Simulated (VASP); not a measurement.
```
Mg2Si
1.0
    0.00000     3.17997     3.17997
    3.17997     0.00000     3.17997
    3.17997     3.17997     0.00000
Mg Si
2 1
Direct
  0.25000   0.25000   0.25000
  0.75786   0.74214   0.75786
  0.00000   0.00000   0.00000
```

The numbers are results of PBE GGA, VASP's PBE PAW potentials (set 64) (plane waves; VASP), not measurements. Numerical set-up: 480 eV cut-off, 6×6×6 Γ-centred mesh, Gaussian smearing of 0.050 eV, potentials Mg Si.

Which forces act on the atoms, in eV/Å?

| atom | Fx | Fy | Fz |
|---|---|---|---|
| Mg1 | 0.000 | 0.086 | 0.000 |
| Mg2 | 0.000 | -0.208 | 0.000 |
| Si3 | 0.000 | 0.122 | 0.000 |

Give the stress tensor in GPa (positive for a compressed cell).

```
-0.01   0.00   0.19
 0.00   0.03   0.00
 0.19   0.00  -0.01
```
The pressure is its mean diagonal, 0.01 GPa.

The compound is Mg2Si in the antifluorite structure. This cell was strained or had an atom moved on purpose.
